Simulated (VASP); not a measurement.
# Tl2S (fluorite type) (Fm-3m) in VASP: electric field gradients with PBE

Aim: the electric field gradients of Tl2S (fluorite type) with PBE.

Program: VASP 6.6.1. These are calculated values, not measurements. Logs are shortened: lines on timing, memory, paths and dates and some standing lists are left out, and cuts for length are marked.

### Step 1. The cell of the first run

The structure is cubic, space group Fm-3m (No. 225). The conventional cell has a = 7.372 Å, b = 7.372 Å, c = 7.372 Å, α = 90.00°, β = 90.00°, γ = 90.00°. S (site symmetry m-3m) has 8 Tl at 3.19 Å within 4.2 Å. Within 4.2 Å of Tl (site symmetry -43m) lie 4 S at 3.19 Å and 6 Tl at 3.69 Å.

### Step 2. Electric field gradients, PBE

File INCAR:

```
  PREC = Accurate
  ENCUT = 400
  EDIFF = 1E-8
  ISMEAR = 0
  SIGMA = 0.01
  LREAL = F
  LASPH = T
  NELM = 120
  ALGO = Normal
  ISIF = 2
  LWAVE = F
  LCHARG = F
  GGA = PE
  LEFG = T
  NBANDS = 23
  GGA_COMPAT = F
```

File KPOINTS:

```
regular mesh
0
Gamma
  10 10 10
```

File POSCAR:

```
Tl2S
1.0
    0.0000000000      3.6859906502      3.6859906502
    3.6859906502      0.0000000000      3.6859906502
    3.6859906502      3.6859906502      0.0000000000
S Tl
1 2
Direct
    0.0000000000      0.0000000000      0.0000000000
    0.2500000000      0.2500000000      0.2500000000
    0.7500000000      0.7500000000      0.7500000000
```

Potentials or basis: VASP PAW PBE potentials, release 64 (S, Tl_d).

Launch:

```sh
$ cat potpaw_PBE.64/S/POTCAR potpaw_PBE.64/Tl_d/POTCAR > POTCAR
$ mpirun -np 1 vasp_std > vasp.out
```

OUTCAR:

```text
PREC = Accurate
   ENCUT = 400
   EDIFF = 1E-8
   ISMEAR = 0
   LREAL = F
   LASPH = T
   NELM = 120
   ISIF = 2
   GGA = PE

 ion  position               nearest neighbor table
   1  0.000  0.000  0.000-   3 3.19   3 3.19   3 3.19   2 3.19   3 3.19   2 3.19   2 3.19   2 3.19

   2  0.250  0.250  0.250-   1 3.19   1 3.19   1 3.19   1 3.19   3 3.69   3 3.69   3 3.69   3 3.69
                             3 3.69   3 3.69
   3  0.750  0.750  0.750-   1 3.19   1 3.19   1 3.19   1 3.19   2 3.69   2 3.69   2 3.69   2 3.69
                             2 3.69   2 3.69

  LATTYP: Found a face centered cubic cell.
 ALAT       =     7.3719813004

  Lattice vectors:

 A1 = (   0.0000000000,   3.6859906502,   3.6859906502)
 A2 = (   3.6859906502,   0.0000000000,   3.6859906502)
 A3 = (   3.6859906502,   3.6859906502,   0.0000000000)

Analysis of symmetry for initial positions (statically):
=====================================================================
 Subroutine PRICEL returns:
 Original cell was already a primitive cell.

 Routine SETGRP: Setting up the symmetry group for a
 face centered cubic supercell.

 Subroutine GETGRP returns: Found 48 space group operations
 (whereof 48 operations were pure point group operations)
 out of a pool of 48 trial point group operations.

The static configuration has the point symmetry O_h .

Analysis of symmetry for dynamics (positions and initial velocities):
=====================================================================
 Subroutine PRICEL returns:
 Original cell was already a primitive cell.

 Routine SETGRP: Setting up the symmetry group for a
 face centered cubic supercell.

 Subroutine GETGRP returns: Found 48 space group operations
 (whereof 48 operations were pure point group operations)
 out of a pool of 48 trial point group operations.

The dynamic configuration has the point symmetry O_h .

 Subroutine INISYM returns: Found 48 space group operations
 (whereof 48 operations are pure point group operations),
 and found     1 'primitive' translations

----------------------------------------------------------------------------------------

                                     Primitive cell

  volume of cell :     100.1596

  direct lattice vectors                    reciprocal lattice vectors
     0.000000000  3.685990650  3.685990650    -0.135648743  0.135648743  0.135648743
     3.685990650  0.000000000  3.685990650     0.135648743 -0.135648743  0.135648743
     3.685990650  3.685990650  0.000000000     0.135648743  0.135648743 -0.135648743

  length of vectors
     5.212777968  5.212777968  5.212777968     0.234950516  0.234950516  0.234950516

  position of ions in fractional coordinates (direct lattice)
     0.000000000  0.000000000  0.000000000
     0.250000000  0.250000000  0.250000000
     0.750000000  0.750000000  0.750000000

  ion indices of the primitive-cell ions
   primitive index   ion index
                 1           1
                 2           2
                 3           3

----------------------------------------------------------------------------------------

 KPOINTS: regular mesh

Automatic generation of k-mesh.
 Grid dimensions read from file:
 generate k-points for:   10   10   10

 Generating k-lattice:

  Cartesian coordinates                     Fractional coordinates (reciprocal lattice)
    -0.013564874  0.013564874  0.013564874     0.100000000  0.000000000  0.000000000
     0.013564874 -0.013564874  0.013564874     0.000000000  0.100000000  0.000000000
     0.013564874  0.013564874 -0.013564874     0.000000000  0.000000000  0.100000000

  Length of vectors
     0.023495052  0.023495052  0.023495052

  Shift w.r.t. Gamma in fractional coordinates (k-lattice)
     0.000000000  0.000000000  0.000000000

 Subroutine IBZKPT returns following result:
 ===========================================

 Found     47 irreducible k-points:

 Following reciprocal coordinates:
            Coordinates               Weight
  0.000000  0.000000  0.000000      1.000000
  0.100000  0.000000  0.000000      8.000000
  0.200000  0.000000  0.000000      8.000000
  0.300000  0.000000  0.000000      8.000000
  0.400000  0.000000  0.000000      8.000000
  0.500000  0.000000  0.000000      4.000000
[... 16 lines left out ...]
  0.300000  0.300000  0.000000      6.000000
  0.400000  0.300000  0.000000     24.000000
 [... further k-points ...]
   k-points           NKPTS =     47   k-points in BZ     NKDIM =     47   number of bands    NBANDS=     23
   number of dos      NEDOS =    301   number of ions     NIONS =      3
   total plane-waves  NPLWV =  46656
   dimension x,y,z NGX =    36 NGY =   36 NGZ =   36
   dimension x,y,z NGXF=    72 NGYF=   72 NGZF=   72
   ions per type =               1   2
   NGX,Y,Z   is equivalent  to a cutoff of  11.48, 11.48, 11.48 a.u.
   NGXF,Y,Z  is equivalent  to a cutoff of  22.96, 22.96, 22.96 a.u.
 SYSTEM =  unknown system
   PREC   = accura    normal or accurate (medium, high low for compatibility)
   ISTART =      0    job   : 0-new  1-cont  2-samecut
   ICHARG =      2    charge: 1-file 2-atom 10-const
   ISPIN  =      1    spin polarized calculation?
   LNONCOLLINEAR =      F non collinear calculations
   LSORBIT =      F    spin-orbit coupling
   LASPH  =      T    aspherical Exc in radial PAW
   ENCUT  =  400.0 eV  29.40 Ry    5.42 a.u.   8.50  8.50  8.50*2*pi/ulx,y,z
   NELM   =    120;   NELMIN=  2; NELMDL= -5     # of ELM steps
   EDIFF  = 0.1E-07   stopping-criterion for ELM
   LREAL  =      F    real-space projection
   EDIFFG = 0.1E-06   stopping-criterion for IOM
   NSW    =      0    number of steps for IOM
   IBRION =     -1    ionic relax: 0-MD 1-quasi-New 2-CG
   NFREE  =      0    steps in history (QN), initial steepest desc. (CG)
   ISIF   =      2    stress and relaxation
   ISYM   =      2    0-nonsym 1-usesym 2-fastsym
   POTIM  = 0.5000    time-step for ionic-motion
   TEBEG  =    0.0;   TEEND  =   0.0 temperature during run
   PSTRESS=    0.0 pullay stress
   NELECT =      32.0000    total number of electrons
   NUPDOWN=      -1.0000    fix difference up-down
   EMIN   =  10.00;   EMAX   =-10.00  energy-range for DOS
   EFERMI =   0.00;   METHOD = LEGACY
   ISMEAR =     0;   SIGMA  =   0.01  broadening in eV -4-tet -1-fermi 0-gaus
   EFERMI_NEDOS =   21; number of points for ismear=-14 and -15
   IALGO  =     38    algorithm
   IMIX   =      4    mixing-type and parameters
     AMIX     =   0.40;   BMIX     =  1.00
     AMIX_MAG =   1.60;   BMIX_MAG =  1.00
  volume/ion in A,a.u.               =      33.39       225.30
  Fermi-wavevector in a.u.,A,eV,Ry     =   1.119165  2.114914 17.041694  1.252529
  Thomas-Fermi vector in A             =   2.255801
   LORBIT       =      0    0 simple, 1 ext, 2 COOP (PROOUT), +10 PAW based schemes
   GGA     = PE    functional components
   LHFCALC =     F    Hartree Fock is set to
   AEXX    =    0.0000 exact exchange contribution
   IVDW    =     0    specifies the selected vdW correction
   LEPSILON=     F    determine dielectric tensor
   LRPA    =     F    only Hartree local field effects (RPA)
 non-spin polarized calculation
 Gauss-broadening in eV      SIGMA  =   0.01
  energy-cutoff  :      400.00
  volume of cell :      100.16
 maximum number of plane-waves:      1849
 NGX is ok and might be reduce to    36
   NGX = 17   NGY = 17   NGZ = 17

 number of electron      32.0000006 magnetization

 Free energy of the ion-electron system (eV)
  ---------------------------------------------------
  ext. energy  EPLUGINS =         0.00000000
  ---------------------------------------------------
  free energy    TOTEN  =        -9.26950983 eV

  energy without entropy =       -9.26938923  energy(sigma->0) =       -9.26944953

 E-fermi :   3.7496     XC(G=0):  -8.5810

 val. band max:        3.7462339059   @ k =  -0.4000   0.5000   0.1000
 cond. band min:       3.7530392296   @ k =  -0.4000   0.5000   0.1000
 fundamental gap:      0.0068053237
 Fermi energy:         3.7496365677

 k-point     1 :       0.0000    0.0000    0.0000
  band No.  band energies     occupation
      1      -8.3129      2.00000
      2      -7.6030      2.00000
      3      -7.6030      2.00000
      4      -7.5061      2.00000
      5      -7.5061      2.00000
      6      -7.5061      2.00000
[... 613 lines left out ...]
     22       9.8464      0.00000
     23      11.0285      0.00000

 [... further k-points ...]

------------------------ aborting loop because EDIFF is reached ----------------------------------------

  FORCE on cell =-STRESS in cart. coord.  units (eV):
  Direction    XX          YY          ZZ          XY          YZ          ZX
  --------------------------------------------------------------------------------------
  -------------------------------------------------------------------------------------
  Total       -0.0259322     -0.0259322     -0.0259322      0.0000000      0.0000000     -0.0000000
  in kB       -0.4148176     -0.4148176     -0.4148176      0.0000000      0.0000000     -0.0000000
  external PRESSURE =      -0.4148176 kB  Pullay stress =       0.0000000 kB

 VOLUME and BASIS-vectors are now :
 -----------------------------------------------------------------------------
  energy-cutoff  :      400.00
  volume of cell :      100.16
      direct lattice vectors                 reciprocal lattice vectors
     0.000000000  3.685990650  3.685990650    -0.135648743  0.135648743  0.135648743
     3.685990650  0.000000000  3.685990650     0.135648743 -0.135648743  0.135648743
     3.685990650  3.685990650  0.000000000     0.135648743  0.135648743 -0.135648743

 POSITION                                       TOTAL-FORCE (eV/Angst)
 -----------------------------------------------------------------------------------
      0.00000      0.00000      0.00000        -0.000000      0.000000      0.000000
      1.84300      1.84300      1.84300        -0.000000     -0.000000     -0.000000
      5.52899      5.52899      5.52899         0.000000      0.000000      0.000000
 -----------------------------------------------------------------------------------
    total drift:                                0.000000      0.000000      0.000000

  FREE ENERGIE OF THE ION-ELECTRON SYSTEM (eV)
  ---------------------------------------------------
  free  energy   TOTEN  =        -9.2695098288 eV

  energy  without entropy=       -9.2693892272  energy(sigma->0) =       -9.26944953

 Electric field gradients (V/A^2)
---------------------------------------------------------------------
 ion       V_xx      V_yy      V_zz      V_xy      V_xz      V_yz
---------------------------------------------------------------------
   1      -0.000    -0.000     0.000     0.001     0.001     0.001
   2      -0.000    -0.000     0.000    -0.001    -0.001    -0.001
   3      -0.000    -0.000     0.000    -0.001    -0.001    -0.001
---------------------------------------------------------------------

 Electric field gradients after diagonalization (V/A^2)
 (convention: |V_zz| > |V_xx| > |V_yy|)
----------------------------------------------------------------------
 ion       V_xx      V_yy      V_zz     asymmetry (V_yy - V_xx)/ V_zz
----------------------------------------------------------------------
   1      -0.001    -0.001     0.001       0.000
   2       0.001     0.001    -0.002       0.000
   3       0.001     0.001    -0.002       0.000
----------------------------------------------------------------------

           NMR quadrupolar parameters

 Cq : quadrupolar parameter    Cq=e*Q*V_zz/h
 eta: asymmetry parameters     (V_yy - V_xx)/ V_zz
 Q  : nuclear electric quadrupole moment in mb (millibarn)
----------------------------------------------------------------------
 ion       Cq(MHz)       eta       Q (mb)
----------------------------------------------------------------------
   1       0.000       0.000       1.000
   2      -0.000       0.000       1.000
   3      -0.000       0.000       1.000
----------------------------------------------------------------------
```

Run time: 2.5 min. Hardware: 1 thread of Intel Xeon 8481C, shared host; peak memory 0.24 GiB.

What came out:

* Free energy: -9.2695 eV
* Pressure: 0.0 GPa
* Band gap on the k mesh: 0.01 eV
* Largest electric field gradient by atom: under 0.05 V/Å² on every atom

Caveat: spin-orbit coupling is left out, which moves the levels of the heavy elements. A k mesh can miss the band edges.
